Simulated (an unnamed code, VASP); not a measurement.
# InGaAs2 in two plane-wave programs

Aim: how closely do two programs agree when they are given the same cell, functional and k mesh? The cell is generated by rule, not measured, and may not be a known phase. The cell is taken from a series of runs on this material, whose earlier steps may have relaxed, scaled, displaced or heated it; both programs get it as it stands.

Method: plane waves, with VASP 6.6.1 beside it; LDA, in the unnamed code.

The structure was built from a prototype and need not be the compound's stable phase.

**1. Set-up**

Symmetry: P-4m2, No. 115, tetragonal system. Conventional cell: a = 4.104 Å, b = 4.104 Å, c = 29.223 Å, α = 90.00°, β = 90.00°, γ = 90.00°. In has 4 As at 2.58 to 2.59 Å nearest. Nearest to In lie 4 As at 2.58 Å. Nearest to As lie 4 In at 2.58 Å. Nearest to As lie 2 Ga at 2.45 Å and 2 In at 2.59 Å. Farther neighbours are not listed.

**2. The unnamed code: relaxation of cell and atoms, LDA**

The unnamed code runs on its PAW soft_1 files.

The relaxed volume is the usual yardstick between codes: in a stiff, nearly cubic crystal its relative difference is about their pressure difference at one cell divided by the bulk modulus.

File input.yaml:

```yaml
crystal:
  lattice:
    - [4.1038732352, 0.0, 0.0]
    - [0.0, 4.1038732352, 0.0]
    - [0.0, 0.0, 29.2225233349]
  atoms:
    - { symbol: In, position: [0.0, 0.0, -0.0145664418] }
    - { symbol: As, position: [0.5, 0.0, 0.0390367285] }
    - { symbol: In, position: [0.5, 0.5, 0.0926765216] }
    - { symbol: As, position: [0.0, 0.5, 0.1463376314] }
    - { symbol: In, position: [0.0, 0.0, 0.2] }
    - { symbol: As, position: [0.5, 0.0, 0.2536623686] }
    - { symbol: In, position: [0.5, 0.5, 0.3073234784] }
    - { symbol: As, position: [0.0, 0.5, 0.3609632715] }
    - { symbol: In, position: [0.0, 0.0, 0.4145664418] }
    - { symbol: As, position: [0.5, 0.0, 0.4685709448] }
    - { symbol: Ga, position: [0.5, 0.5, 0.5145411393] }
    - { symbol: As, position: [0.0, 0.5, 0.5609541057] }
    - { symbol: Ga, position: [0.0, 0.0, 0.6073071078] }
    - { symbol: As, position: [0.5, 0.0, 0.6536647474] }
    - { symbol: Ga, position: [0.5, 0.5, 0.7] }
    - { symbol: As, position: [0.0, 0.5, 0.7463352526] }
    - { symbol: Ga, position: [0.0, 0.0, 0.7926928922] }
    - { symbol: As, position: [0.5, 0.0, 0.8390458943] }
    - { symbol: Ga, position: [0.5, 0.5, 0.8854588607] }
    - { symbol: As, position: [0.0, 0.5, 0.9314290552] }
kpoints:
  mp_grid: { grid: [8, 8, 1] }
hamiltonian:
  xc: lda
  pseudopotentials: { kind: paw, paw: { folder: soft_1 }, xc_functional: pbe }
scf:
  occupations: { method: gaussian, width: 0.02 }
output:
  forces: true
  stress: true
  eigenvalues: true
relax:
  adjacent_minimum: "off"
  f_tol: 0.001
  max_steps: 60
  cell: { stress_tol: 0.01 }
```

Started as:

```sh
dft run input.yaml --threads 8 --pin off --max-ram 20480MiB --backend cpu --events-out ev --progress --plain --runs-dir out
```

Numbers of over 12 decimals in the logs are rounded to 6 here.

The log of the run:

```text
Engine: dft, aarch64-unknown-linux-gnu
Pseudopotentials: kind: paw
Pseudopotential: In, paw, valence charge 13, recommended cutoff 420 eV (normal), soft_1/In.paw
Pseudopotential: As, paw, valence charge 15, recommended cutoff 420 eV (normal), soft_1/As.paw
Pseudopotential: Ga, paw, valence charge 13, recommended cutoff 420 eV (normal), soft_1/Ga.paw
Functional definition: SPW92
  exchange = slater_x
  correlation = pw_c
Crystal: 20 atoms, lattice volume = 492.159 Å³
Basis set: ecut = 420 eV, 9633 PW (Γ)
Bands: 168, of which v1, the nominal top of the filled ones, is band 140 counted from 1 (139 counted from 0)
Symmetry: 8 space group operations
Space group: P-4m2 (ITA 115), of the structure as read, at distance tolerance 7.9e-5 Å
k-points: 15 of 64
Non-local potential: In, projectors of the file, l = 0: 2, l = 1: 2, l = 2: 2, l = 3: 1
Non-local potential: As, projectors of the file, l = 0: 2, l = 1: 2, l = 2: 3, l = 3: 1
Non-local potential: Ga, projectors of the file, l = 0: 2, l = 1: 2, l = 2: 3, l = 3: 1
PAW form: soft (Blöchl's): semilocal exchange-correlation on the pseudo side does not see the compensation charge
PAW frozen core: In, regenerated for the run's functional, and the local potential with it (the file was generated under x = pbe(κ = 0.804, μ = 0.219515), c = pbe(β = 0.066725))
PAW frozen core: As, regenerated for the run's functional, and the local potential with it (the file was generated under x = pbe(κ = 0.804, μ = 0.219515), c = pbe(β = 0.066725))
PAW frozen core: Ga, regenerated for the run's functional, and the local potential with it (the file was generated under x = pbe(κ = 0.804, μ = 0.219515), c = pbe(β = 0.066725))
PAW one-centre angular grid: In, 590 points (default); XC on 64 Gauss nodes
PAW one-centre angular grid: As, 590 points (default); XC on 64 Gauss nodes
PAW one-centre angular grid: Ga, 590 points (default); XC on 64 Gauss nodes
Initial density: superposition of atomic densities (chi_scale 0.1, normalization cell, long waves 18 % of neutral atoms (reshape's long-wave potential 1.18 eV rms, cloud 2.61 Å wide))
Initial wavefunctions: pseudopotential atomic-orbital guess
Functional: x = slater, c = lda
SCF iter   1: F=—  HF=-93564.673917 eV  |F-HF|=—  |Δ(HF+E_count)|=         —  Δρ=3.47e-2  dr2=1.41e1  ethr=3.10e-3  ⟨swp⟩=5.9  Hψ=9781  notcnv=0  defer=42
preconditioner: auto → Kerker (q_TF=auto, 2.484 Å⁻¹)  [metal: Δε(μ)=0.016 eV  Ē_g=14.208 eV  σ=0.020 eV  W_gap=0.41  n_scr=142 (ndim 8)  ℏωp=22.5 eV  f_vac=0.004  D(μ)=7.76/eV (n_scr^D=42)]
SCF iter   2: F=—  HF=-93563.833473 eV  |F-HF|=—  |Δ(HF+E_count)|=   8.40e-1  Δρ=2.16e-2  dr2=9.38e0  ethr=3.10e-3  ⟨swp⟩=2.0  Hψ=2980  notcnv=0  defer=341
preconditioner: auto → Resta (q_TF=auto, 2.484 Å⁻¹)  ε∞=3.5  [insulator: Δε(μ)=0.064 eV  Ē_g=14.228 eV  σ=0.020 eV  W_gap=0.52  n_scr=142 (ndim 8)  ℏωp=22.5 eV  f_vac=0.008  D(μ)=2.01/eV (n_scr^D=6)  ε∞_Penn≈3.5]
SCF iter   3: F=—  HF=-93562.694294 eV  |F-HF|=—  |Δ(HF+E_count)|=    1.14e0  Δρ=5.37e-3  dr2=3.64e-1  ethr=3.10e-3  ⟨swp⟩=3.0  Hψ=4713  notcnv=0  defer=322
SCF iter   4: F=—  HF=-93562.657532 eV  |F-HF|=—  |Δ(HF+E_count)|=   3.68e-2  Δρ=1.81e-3  dr2=2.76e-2  ethr=1.30e-4  ⟨swp⟩=2.3  Hψ=5132  notcnv=0  defer=317
SCF iter   5: F=—  HF=-93562.632356 eV  |F-HF|=—  |Δ(HF+E_count)|=   2.52e-2  Δρ=8.86e-4  dr2=4.89e-3  ethr=9.85e-6  ⟨swp⟩=2.9  Hψ=4450  notcnv=0  defer=317
SCF iter   6: F=—  HF=-93562.631981 eV  |F-HF|=—  |Δ(HF+E_count)|=   3.75e-4  Δρ=3.79e-4  dr2=7.72e-4  ethr=1.75e-6  ⟨swp⟩=2.0  Hψ=3636  notcnv=0  defer=317
SCF iter   7: F=—  HF=-93562.631694 eV  |F-HF|=—  |Δ(HF+E_count)|=   2.87e-4  Δρ=1.23e-4  dr2=8.77e-5  ethr=2.76e-7  ⟨swp⟩=2.0  Hψ=3617  notcnv=0  defer=317
SCF iter   8: F=—  HF=-93562.631730 eV  |F-HF|=—  |Δ(HF+E_count)|=   3.60e-5  Δρ=4.31e-5  dr2=1.10e-5  ethr=3.13e-8  ⟨swp⟩=2.0  Hψ=3798  notcnv=0  defer=317
SCF iter   9: F=—  HF=-93562.631734 eV  |F-HF|=—  |Δ(HF+E_count)|=   4.21e-6  Δρ=1.00e-5  dr2=1.09e-6  ethr=3.93e-9  ⟨swp⟩=2.5  Hψ=3680  notcnv=0  defer=317
SCF iter  10: F=-93562.631735 eV  HF=-93562.631735 eV  |F-HF|=1.00e-8  |Δ(HF+E_count)|=   1.99e-7  Δρ=2.46e-6  dr2=3.36e-8  ethr=3.57e-11  ⟨swp⟩=10.2  Hψ=14108  notcnv=0
SCF 1 converged in 10 iterations: F = -93562.631735 eV  dr2 = 3.36e-8
  greatest PAW one-centre occupation: 0.999 electrons in one spin orbital (limit 2), on the As atom at site 15 (counted from 0), in its partial waves of l = 2
relax step   1: F+E_penalty+E_count = -93562.63173451 eV  Δ(F+E_penalty+E_count) = +0.000e0 eV  max|allowed force component| = 2.145e-4 eV/Å  Δτ_max = 0.0000 Å  P = -0.001 GPa  Ω = 492.159 Å³  (10 SCF iters, dr2 threshold 1.00e-7 eV, accepted)
Initial density: handed on by an earlier stage of this run
Initial wavefunctions: pseudopotential atomic-orbital guess (no wavefunctions were taken with the density)
[...]
atom  11  Ga    -0.00000000     0.00000000     0.00000841
  atom  12  As    -0.00000000     0.00000000     0.00006835
  atom  13  Ga     0.00000000     0.00000000     0.00007823
  atom  14  As    -0.00000000     0.00000000    -0.00006581
  atom  15  Ga    -0.00000000     0.00000000     0.00000000
  atom  16  As     0.00000000     0.00000000     0.00006581
  atom  17  Ga    -0.00000000     0.00000000    -0.00007823
  atom  18  As     0.00000000     0.00000000    -0.00006835
  atom  19  Ga     0.00000000     0.00000000    -0.00000841
  atom  20  As     0.00000000     0.00000000     0.00021799
  max |Σ_I F_I| component: 4.34e-19 eV/Å
--- Stress (GPa, compression-positive) ---
       -0.001462       0.000000       0.000000
        0.000000      -0.001462       0.000000
        0.000000       0.000000      -0.000022
  P = ⅓ Tr σ = -0.0010 GPa (-0.010 kbar)
--- Band table (eV; the first three rows and the last of 15) ---
  k-point 0: bands = [... 136 lower, 7.4142, 7.6814, 7.6996, 7.8355, 7.8355, 8.7672, 8.7737, 9.1102, ... 24 higher]
  k-point 1: bands = [... 136 lower, 7.4066, 7.4120, 7.5383, 7.7890, 8.9170, 9.0260, 9.1206, 9.2095, ... 24 higher]
  k-point 2: bands = [... 136 lower, 7.0653, 7.1341, 7.3529, 7.6398, 8.9894, 9.0418, 9.2628, 9.3504, ... 24 higher]
  k-point 14: bands = [... 136 lower, 5.1621, 5.1911, 5.1911, 5.2319, 9.0971, 9.0971, 9.4691, 9.5455, ... 24 higher]
--- Relaxed structure (1 steps of the walk, 1 accepted, 1 SCFs on fresh bases) ---
  F+E_penalty+E_count = -93562.63173452 eV   max|allowed force component| = 2.180e-4 eV/Å   (the final SCF, on the basis selected at the relaxed cell)
  cell:  # Å, volume = 492.1592 Å³
    - [4.1038732352, 0.0, 0.0]
    - [0.0, 4.1038732352, 0.0]
    - [0.0, 0.0, 29.2225233349]
  atoms:
    - { symbol: In, position: [0.0, 0.0, -0.0145664418] }
    - { symbol: As, position: [0.5, 0.0, 0.0390367285] }
    - { symbol: In, position: [0.5, 0.5, 0.0926765216] }
    - { symbol: As, position: [0.0, 0.5, 0.1463376314] }
    - { symbol: In, position: [0.0, 0.0, 0.2] }
    - { symbol: As, position: [0.5, 0.0, 0.2536623686] }
    - { symbol: In, position: [0.5, 0.5, 0.3073234784] }
    - { symbol: As, position: [0.0, 0.5, 0.360963] }
    - { symbol: In, position: [0.0, 0.0, 0.4145664418] }
    - { symbol: As, position: [0.5, 0.0, 0.4685709448] }
    - { symbol: Ga, position: [0.5, 0.5, 0.5145411393] }
    - { symbol: As, position: [0.0, 0.5, 0.5609541057] }
    - { symbol: Ga, position: [0.0, 0.0, 0.6073071078] }
    - { symbol: As, position: [0.5, 0.0, 0.6536647474] }
    - { symbol: Ga, position: [0.5, 0.5, 0.7] }
    - { symbol: As, position: [0.0, 0.5, 0.7463352526] }
    - { symbol: Ga, position: [0.0, 0.0, 0.7926928922] }
    - { symbol: As, position: [0.5, 0.0, 0.8390458943] }
    - { symbol: Ga, position: [0.5, 0.5, 0.8854588607] }
    - { symbol: As, position: [0.0, 0.5, 0.9314290552] }
```

Elapsed: 69 s, on 8 threads of Arm Neoverse V1, shared host; peak memory 3.4 GiB.

(Continued in part 2 of 2.)

[Lines on the potential files, build, host, timing and source positions are cut from VASP's logs without a mark.]

[Logs are printed without paths, hosts, clocks, repeated set-up lines and the standing remarks that a program may print on its own settings, such as how far it seeks lower states.]

[Hosts, paths, dates, database ids (printed as entryN), source tags and the programs' standing remarks are cut or masked in the printed files.]

[VASP runs that did not converge can be left out without a line of their own.]
